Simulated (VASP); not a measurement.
Output of a VASP run:

OUTCAR:
```
 ion  position               nearest neighbor table
   1  0.000  0.000  0.000-   2 2.43   3 2.43   2 2.43   3 2.43   3 2.43   3 2.43   2 2.43   2 2.43
                             3 2.43   3 2.43   2 2.43   2 2.43
   2  0.333  0.667  0.500-   3 1.77   3 1.77   3 1.77   1 2.43   1 2.43   1 2.43   1 2.43   1 2.43
                             1 2.43
   3  0.667  0.333  0.500-   2 1.77   2 1.77   2 1.77   1 2.43   1 2.43   1 2.43   1 2.43   1 2.43
                             1 2.43
  LATTYP: Found a hexagonal cell.
 ALAT       =     3.0701998314
 C/A-ratio  =     1.0830565379
 Subroutine PRICEL returns:
 Original cell was already a primitive cell.
 Subroutine GETGRP returns: Found 24 space group operations
The static configuration has the point symmetry D_6h.
The dynamic configuration has the point symmetry D_6h.
 Subroutine INISYM returns: Found 24 space group operations
 Subroutine IBZKPT returns following result:
 Found     70 irreducible k-points:

 Following reciprocal coordinates:
            Coordinates               Weight
  0.000000  0.000000  0.000000      1.000000
  0.100000  0.000000  0.000000      6.000000
  0.200000  0.000000  0.000000      6.000000
  0.300000  0.000000  0.000000      6.000000
  0.400000 -0.000000  0.000000      6.000000
  0.500000  0.000000  0.000000      3.000000
  0.100000  0.100000  0.000000      6.000000
  0.200000  0.100000  0.000000     12.000000
  0.300000  0.100000  0.000000     12.000000
  0.400000  0.100000  0.000000     12.000000
  0.200000  0.200000  0.000000      6.000000
  0.300000  0.200000  0.000000     12.000000
  0.400000  0.200000  0.000000      6.000000
  0.300000  0.300000  0.000000      6.000000
  0.000000  0.000000  0.125000      2.000000
  0.100000  0.000000  0.125000     12.000000
  0.200000  0.000000  0.125000     12.000000
  0.300000  0.000000  0.125000     12.000000
  0.400000 -0.000000  0.125000     12.000000
  0.500000  0.000000  0.125000      6.000000
  0.100000  0.100000  0.125000     12.000000
  0.200000  0.100000  0.125000     24.000000
  0.300000  0.100000  0.125000     24.000000
  0.400000  0.100000  0.125000     24.000000
  0.200000  0.200000  0.125000     12.000000
  0.300000  0.200000  0.125000     24.000000
  0.400000  0.200000  0.125000     12.000000
  0.300000  0.300000  0.125000     12.000000
  0.000000  0.000000  0.250000      2.000000
  0.100000  0.000000  0.250000     12.000000
  0.200000  0.000000  0.250000     12.000000
  0.300000  0.000000  0.250000     12.000000
  0.400000 -0.000000  0.250000     12.000000
  0.500000  0.000000  0.250000      6.000000
  0.100000  0.100000  0.250000     12.000000
  0.200000  0.100000  0.250000     24.000000
  0.300000  0.100000  0.250000     24.000000
  0.400000  0.100000  0.250000     24.000000
  0.200000  0.200000  0.250000     12.000000
  0.300000  0.200000  0.250000     24.000000
   k-points           NKPTS =     70   k-points in BZ     NKDIM =     70   number of bands    NBANDS=      8
   number of dos      NEDOS =    301   number of ions     NIONS =      3
   total plane-waves  NPLWV =  16128
   dimension x,y,z NGX =    24 NGY =   24 NGZ =   28
   dimension x,y,z NGXF=    48 NGYF=   48 NGZF=   56
   ions per type =               1   2
   PREC   = accura    normal or accurate (medium, high low for compatibility)
   ISTART =      0    job   : 0-new  1-cont  2-samecut
   ICHARG =      2    charge: 1-file 2-atom 10-const
   ISPIN  =      1    spin polarized calculation?
   LNONCOLLINEAR =      F non collinear calculations
   LSORBIT =      F    spin-orbit coupling
   INIWAV =      1    electr: 0-lowe 1-rand  2-diag
   ENCUT  =  520.0 eV  38.22 Ry    6.18 a.u.   5.71  5.71  6.18*2*pi/ulx,y,z
   NELM   =    100;   NELMIN=  2; NELMDL= -5     # of ELM steps
   EDIFF  = 0.1E-05   stopping-criterion for ELM
   LREAL  =      F    real-space projection
   NLSPLINE    = F    spline interpolate recip. space projectors
   LMAXMIX     =    2 max onsite mixed and CHGCAR
...
```

File OSZICAR:
```
       N       E                     dE             d eps       ncg     rms          rms(c)
DAV:   1     0.339908140311E+01    0.33991E+01   -0.38362E+03  1176   0.860E+02
DAV:   2    -0.191404789522E+02   -0.22540E+02   -0.21429E+02  1640   0.117E+02
DAV:   3    -0.194214976907E+02   -0.28102E+00   -0.28106E+00  1456   0.155E+01
DAV:   4    -0.194222752898E+02   -0.77760E-03   -0.77760E-03  1784   0.731E-01
DAV:   5    -0.194222760619E+02   -0.77210E-06   -0.77211E-06  1544   0.141E-02    0.507E+00
DAV:   6    -0.183082819003E+02    0.11140E+01   -0.24192E+00  1280   0.873E+00    0.241E+00
DAV:   7    -0.181318179641E+02    0.17646E+00   -0.89268E-01  1456   0.536E+00    0.788E-01
DAV:   8    -0.181279309116E+02    0.38871E-02   -0.23131E-02  1200   0.145E+00    0.211E-01
DAV:   9    -0.181272049995E+02    0.72591E-03   -0.47060E-03  1352   0.397E-01    0.614E-02
DAV:  10    -0.181271938834E+02    0.11116E-04   -0.10103E-04  1448   0.914E-02    0.280E-02
DAV:  11    -0.181271930623E+02    0.82117E-06   -0.60978E-06  1528   0.193E-02
   1 F= -.18127193E+02 E0= -.18126958E+02  d E =-.704068E-03
```

OUTCAR:
```
------------------------ aborting loop because EDIFF is reached ----------------------------------------
  FORCE on cell =-STRESS in cart. coord.  units (eV):
  Direction    XX          YY          ZZ          XY          YZ          ZX
  --------------------------------------------------------------------------------------
  Total       -2.6717568     -2.6717565     -1.1135258     -0.0000000     -0.0000000     -0.0000000
  in kB     -157.6978623   -157.6978393    -65.7247821     -0.0000000     -0.0000000     -0.0000000
  external PRESSURE =    -127.0401612 kB  Pullay stress =       0.0000000 kB
  volume of cell :       27.14
      direct lattice vectors                 reciprocal lattice vectors
     1.535100000 -2.658871000  0.000000000     0.325711680 -0.188049740  0.000000000
     1.535100000  2.658871000  0.000000000     0.325711680  0.188049740  0.000000000
     0.000000000  0.000000000  3.325200000     0.000000000  0.000000000  0.300733790
 POSITION                                       TOTAL-FORCE (eV/Angst)
 -----------------------------------------------------------------------------------
      0.00000      0.00000      0.00000         0.000000     -0.000000      0.000000
      1.53510      0.88629      1.66260        -0.000000      0.000000      0.000000
      1.53510     -0.88629      1.66260         0.000000     -0.000000      0.000000
 -----------------------------------------------------------------------------------
    total drift:                                0.000000     -0.000000      0.000000
  FREE ENERGIE OF THE ION-ELECTRON SYSTEM (eV)
  ---------------------------------------------------
  free  energy   TOTEN  =       -18.1271930623 eV

  energy  without entropy=      -18.1264889945  energy(sigma->0) =      -18.12695837
```
(Selected blocks of OUTCAR.)

File POSCAR:
```
AlB2
1
    1.5351000000    -2.6588710000     0.0000000000
    1.5351000000     2.6588710000     0.0000000000
    0.0000000000     0.0000000000     3.3252000000
Al B
1 2
Direct
  0.0000000000   0.0000000000   0.0000000000
  0.3333330000   0.6666670000   0.5000000000
  0.6666670000   0.3333330000   0.5000000000
```

Question: Reconstruct the remaining input files.

Answer: One answer among several that fit: the input of the run itself, AM05 GGA, plane waves, VASP's PBE PAW potentials (set 64).

### INCAR
```
SYSTEM = AlB2
PREC = Accurate
ENCUT = 520
EDIFF = 1E-6
NELM = 100
ALGO = Normal
LREAL = .FALSE.
LASPH = .TRUE.
ISMEAR = 1
SIGMA = 0.1
GGA = AM
LWAVE = .FALSE.
LCHARG = .FALSE.
ISIF = 2
```

File KPOINTS:
```
K-points
0
gamma
 10 10 8
0 0 0
```

POTCAR, in this order: Al B (PBE.64 set). Program: vasp_std.

The compound is AlB2 in the AlB2 type structure. The cell was not relaxed at this level. The run is one of a series of settings (GGA = AM against the base run), some of them coarse on purpose. The electron count is odd and the run is not spin-polarised, which forces a metal.
